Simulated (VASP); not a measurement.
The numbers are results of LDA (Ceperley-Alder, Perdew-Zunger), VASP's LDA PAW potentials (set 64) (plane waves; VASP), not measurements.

Input for VASP

**INCAR**
```
! general
SYSTEM   =  HgTe
PREC     =  Accurate
ENCUT    =  400   ! plane-wave cut-off (eV)
LREAL    =  .False.
LASPH    =  .True.   ! aspherical one-centre terms

! electronic loop
EDIFF    =  1E-6
NELM     =  100   ! most electronic steps
ALGO     =  Normal   ! blocked Davidson
LMAXMIX  =  6   ! l cut-off of mixed one-centre charges

! smearing
ISMEAR   =  1   ! Methfessel-Paxton
SIGMA    =  0.1   ! width (eV)

! ions
IBRION   =  2   ! conjugate gradients
NSW      =  60   ! most ionic steps
ISIF     =  3
EDIFFG   =  -0.01   ! ionic stop

! output
LWAVE    =  .False.
LCHARG   =  .False.
```

### KPOINTS
```
Automatic mesh
0
Gamma
9 9 9
0 0 0
```

### POSCAR
```
HgTe
1.0
  0.0000000000   3.2899850000   3.2899850000
  3.2899850000   0.0000000000   3.2899850000
  3.2899850000   3.2899850000   0.0000000000
Hg Te
1 1
Direct
  0.0000000000   0.0000000000   0.0000000000
  0.2500000000   0.2500000000   0.2500000000
```

POTCAR, in this order: Hg Te (LDA.64 set). Program: vasp_std.

The run wrote:

File OUTCAR:
```
 ion  position               nearest neighbor table
   1  0.000  0.000  0.000-   2 2.85   2 2.85   2 2.85   2 2.85
   2  0.250  0.250  0.250-   1 2.85   1 2.85   1 2.85   1 2.85
  LATTYP: Found a face centered cubic cell.
 ALAT       =     6.5799700000
 Subroutine PRICEL returns:
 Original cell was already a primitive cell.
 Subroutine GETGRP returns: Found 24 space group operations
The static configuration has the point symmetry T_d .
The dynamic configuration has the point symmetry T_d .
 Subroutine INISYM returns: Found 24 space group operations
 Subroutine IBZKPT returns following result:
 Found     35 irreducible k-points:

 Following reciprocal coordinates:
            Coordinates               Weight
  0.000000  0.000000  0.000000      1.000000
  0.111111  0.000000  0.000000      8.000000
  0.222222  0.000000  0.000000      8.000000
  0.333333  0.000000  0.000000      8.000000
  0.444444  0.000000  0.000000      8.000000
  0.111111  0.111111  0.000000      6.000000
  0.222222  0.111111  0.000000     24.000000
  0.333333  0.111111  0.000000     24.000000
  0.444444  0.111111  0.000000     24.000000
 -0.444444  0.111111  0.000000     24.000000
 -0.333333  0.111111  0.000000     24.000000
 -0.222222  0.111111  0.000000     24.000000
 -0.111111  0.111111  0.000000     12.000000
  0.222222  0.222222  0.000000      6.000000
  0.333333  0.222222  0.000000     24.000000
  0.444444  0.222222  0.000000     24.000000
 -0.444444  0.222222  0.000000     24.000000
 -0.333333  0.222222  0.000000     24.000000
 -0.222222  0.222222  0.000000     12.000000
  0.333333  0.333333  0.000000      6.000000
  0.444444  0.333333  0.000000     24.000000
 -0.444444  0.333333  0.000000     24.000000
 -0.333333  0.333333  0.000000     12.000000
  0.444444  0.444444  0.000000      6.000000
 -0.444444  0.444444  0.000000     12.000000
  0.333333  0.222222  0.111111     24.000000
  0.444444  0.222222  0.111111     48.000000
 -0.444444  0.222222  0.111111     48.000000
  0.444444  0.333333  0.111111     24.000000
 -0.444444  0.333333  0.111111     48.000000
 -0.333333  0.333333  0.111111     48.000000
 -0.222222  0.333333  0.111111     24.000000
 -0.444444  0.444444  0.111111     24.000000
 -0.333333  0.444444  0.111111     24.000000
 -0.333333  0.444444  0.222222     24.000000
   k-points           NKPTS =     35   k-points in BZ     NKDIM =     35   number of bands    NBANDS=     13
   number of dos      NEDOS =    301   number of ions     NIONS =      2
   total plane-waves  NPLWV =  27000
   dimension x,y,z NGX =    30 NGY =   30 NGZ =   30
   dimension x,y,z NGXF=    60 NGYF=   60 NGZF=   60
   ions per type =               1   1
   PREC   = accura    normal or accurate (medium, high low for compatibility)
   ISTART =      0    job   : 0-new  1-cont  2-samecut
   ICHARG =      2    charge: 1-file 2-atom 10-const
   ISPIN  =      1    spin polarized calculation?
   LNONCOLLINEAR =      F non collinear calculations
   LSORBIT =      F    spin-orbit coupling
   INIWAV =      1    electr: 0-lowe 1-rand  2-diag
   ENCUT  =  400.0 eV  29.40 Ry    5.42 a.u.   7.59  7.59  7.59*2*pi/ulx,y,z
   NELM   =    100;   NELMIN=  2; NELMDL= -5     # of ELM steps
   EDIFF  = 0.1E-05   stopping-criterion for ELM
   LREAL  =      F    real-space projection
   NLSPLINE    = F    spline interpolate recip. space projectors
   LMAXMIX     =    6 max onsite mixed and CHGCAR
   VOSKOWN=      0    Vosko Wilk Nusair interpolation
   EDIFFG = -.1E-01   stopping-criterion for IOM
   NSW    =     60    number of steps for IOM
   NBLOCK =      1;   KBLOCK =     60    inner block; outer block
   IBRION =      2    ionic relax: 0-MD 1-quasi-New 2-CG
...
```

OSZICAR:
```
       N       E                     dE             d eps       ncg     rms          rms(c)
DAV:   1     0.930642355041E+02    0.93064E+02   -0.69664E+03   918   0.960E+02
DAV:   2    -0.135786530940E+01   -0.94422E+02   -0.89920E+02  1000   0.245E+02
DAV:   3    -0.518170028208E+01   -0.38238E+01   -0.38079E+01  1115   0.516E+01
DAV:   4    -0.522261798657E+01   -0.40918E-01   -0.40909E-01  1256   0.479E+00
DAV:   5    -0.522279535625E+01   -0.17737E-03   -0.17737E-03  1095   0.267E-01    0.706E+00
DAV:   6    -0.501905040073E+01    0.20374E+00   -0.48838E-01  1040   0.102E+01    0.568E+00
DAV:   7    -0.500676648916E+01    0.12284E-01   -0.94758E-02  1005   0.241E+00    0.211E+00
DAV:   8    -0.500407982627E+01    0.26867E-02   -0.96631E-03   950   0.133E+00    0.544E-01
DAV:   9    -0.500370423338E+01    0.37559E-03   -0.79912E-04  1045   0.330E-01    0.114E-01
DAV:  10    -0.500369975506E+01    0.44783E-05   -0.69911E-05  1027   0.879E-02    0.528E-02
DAV:  11    -0.500370140664E+01   -0.16516E-05   -0.14218E-05  1046   0.360E-02    0.208E-02
DAV:  12    -0.500370065720E+01    0.74944E-06   -0.23370E-06   895   0.136E-02
   1 F= -.50037007E+01 E0= -.50038004E+01  d E =-.500370E+01
       N       E                     dE             d eps       ncg     rms          rms(c)
DAV:   1    -0.618056552068E+01   -0.11769E+01   -0.22052E+01  1010   0.571E+01    0.673E+00
DAV:   2    -0.512104065917E+01    0.10595E+01   -0.31577E+00  1000   0.276E+01    0.197E+00
DAV:   3    -0.504631438209E+01    0.74726E-01   -0.29599E-01   940   0.473E+00    0.181E+00
DAV:   4    -0.503529231073E+01    0.11022E-01   -0.22480E-02  1015   0.129E+00    0.509E-01
DAV:   5    -0.503406533941E+01    0.12270E-02   -0.27584E-03  1184   0.630E-01    0.329E-01
DAV:   6    -0.503401614963E+01    0.49190E-04   -0.54460E-04   976   0.233E-01    0.945E-02
DAV:   7    -0.503401472924E+01    0.14204E-05   -0.53176E-05  1070   0.648E-02    0.380E-02
DAV:   8    -0.503401482370E+01   -0.94469E-07   -0.43196E-06   945   0.270E-02
   2 F= -.50340148E+01 E0= -.50340659E+01  d E =-.303142E-01
       N       E                     dE             d eps       ncg     rms          rms(c)
DAV:   1    -0.510501467344E+01   -0.71000E-01   -0.13592E+00   990   0.148E+01    0.208E+00
DAV:   2    -0.504533812305E+01    0.59677E-01   -0.15453E-01   970   0.597E+00    0.722E-01
DAV:   3    -0.503936590912E+01    0.59722E-02   -0.16605E-02   965   0.131E+00    0.692E-01
DAV:   4    -0.503832648656E+01    0.10394E-02   -0.18517E-03  1000   0.349E-01    0.126E-01
DAV:   5    -0.503821595414E+01    0.11053E-03   -0.31266E-04   974   0.231E-01    0.937E-02
DAV:   6    -0.503821332543E+01    0.26287E-05   -0.48343E-05   940   0.652E-02    0.309E-02
DAV:   7    -0.503820952043E+01    0.38050E-05   -0.16570E-05  1030   0.566E-02    0.548E-03
DAV:   8    -0.503820977128E+01   -0.25085E-06   -0.14295E-06   548   0.120E-02
   3 F= -.50382098E+01 E0= -.50382789E+01  d E =-.345091E-01
```

File OUTCAR:
```
------------------------ aborting loop because EDIFF is reached ----------------------------------------
  FORCE on cell =-STRESS in cart. coord.  units (eV):
  Direction    XX          YY          ZZ          XY          YZ          ZX
  --------------------------------------------------------------------------------------
  Total        0.0046950      0.0046950      0.0046950     -0.0000000     -0.0000000     -0.0000000
  in kB        0.1122375      0.1122375      0.1122375     -0.0000000     -0.0000000     -0.0000000
  external PRESSURE =       0.1122375 kB  Pullay stress =       0.0000000 kB
  volume of cell :       67.02
      direct lattice vectors                 reciprocal lattice vectors
    -0.000000000  3.223985285  3.223985285    -0.155087556  0.155087556  0.155087556
     3.223985285 -0.000000000  3.223985285     0.155087556 -0.155087556  0.155087556
     3.223985285  3.223985285 -0.000000000     0.155087556  0.155087556 -0.155087556
 POSITION                                       TOTAL-FORCE (eV/Angst)
 -----------------------------------------------------------------------------------
      0.00000      0.00000      0.00000         0.000000      0.000000      0.000000
      1.61199      1.61199      1.61199        -0.000000     -0.000000     -0.000000
 -----------------------------------------------------------------------------------
    total drift:                                0.000000      0.000000      0.000000
  FREE ENERGIE OF THE ION-ELECTRON SYSTEM (eV)
  ---------------------------------------------------
  free  energy   TOTEN  =        -5.0382097713 eV

  energy  without entropy=       -5.0384170126  energy(sigma->0) =       -5.03827885

 reached required accuracy - stopping structural energy minimisation
```
(Selected blocks of OUTCAR.)

CONTCAR:
```
HgTe
   1.00000000000000
    -0.0000000000000000    3.2239852848880171    3.2239852848880171
     3.2239852848880171   -0.0000000000000000    3.2239852848880171
     3.2239852848880171    3.2239852848880171   -0.0000000000000000
  Hg              Te
     1     1
Direct
     0.0000000000000000    0.0000000000000000    0.0000000000000000
     0.2500000000000000    0.2500000000000000    0.2500000000000000
```

### OUTCAR
```
 val. band max:        2.8373306987   @ k =   0.1111   0.0000   0.0000

 cond. band min:       2.9827631260   @ k =   0.0000   0.0000   0.0000


 Fermi energy:         2.9780905618

 k-point     1 :       0.0000    0.0000    0.0000
  band No.  band energies     occupation
      1      -9.1120      2.00000
      2      -4.4358      2.00000
      3      -4.4358      2.00000
      4      -4.4358      2.00000
      5      -3.8937      2.00000
      6      -3.8937      2.00000
      7       2.1330      2.00000
      8       2.9828      0.92101
      9       2.9828      0.92101
     10       2.9828      0.92101
     11       7.1270      0.00000
     12       7.1270      0.00000
     13       7.1270      0.00000

 k-point     2 :       0.1111    0.0000    0.0000
  band No.  band energies     occupation
      1      -9.0494      2.00000
      2      -4.4183      2.00000
      3      -4.4183      2.00000
      4      -4.4150      2.00000
      5      -3.8958      2.00000
      6      -3.8958      2.00000
      7       1.2197      2.00000
      8       2.8373      2.06298
      9       2.8373      2.06298
     10       3.5257     -0.00000
     11       7.0042      0.00000
     12       7.3184      0.00000
     13       7.3184      0.00000

 k-point     3 :       0.2222    0.0000    0.0000
  band No.  band energies     occupation
      1      -8.8844      2.00000
      2      -4.3764      2.00000
      3      -4.3764      2.00000
      4      -4.3242      2.00000
      5      -3.8966      2.00000
      6      -3.8966      2.00000
      7      -0.1278      2.00000
      8       2.5117      2.00000
      9       2.5117      2.00000
     10       3.7717     -0.00000
     11       7.5031      0.00000
     12       7.6906      0.00000
     13       7.6906      0.00000

 k-point     4 :       0.3333    0.0000    0.0000
  band No.  band energies     occupation
      1      -8.6849      2.00000
      2      -4.3351      2.00000
      3      -4.3351      2.00000
...
```

Energy and stress use the plane-wave basis of the starting cell. Unless said otherwise, spin-orbit coupling is left out, though it shifts the bands of the heavy elements here. The valence and conduction band edges printed in OUTCAR don't enclose a real gap: the threefold level at Γ, listed as the conduction band minimum, is partly filled and joins the valence and conduction bands, so HgTe has no gap in this run. The apparent gap comes from the spacing of the k-mesh.

The structure comes from a computed database's HgTe entry (F-43m); how it stands against other phases isn't given here. This run relaxes it. Symmetry was kept, so distortions that lower it aren't found.
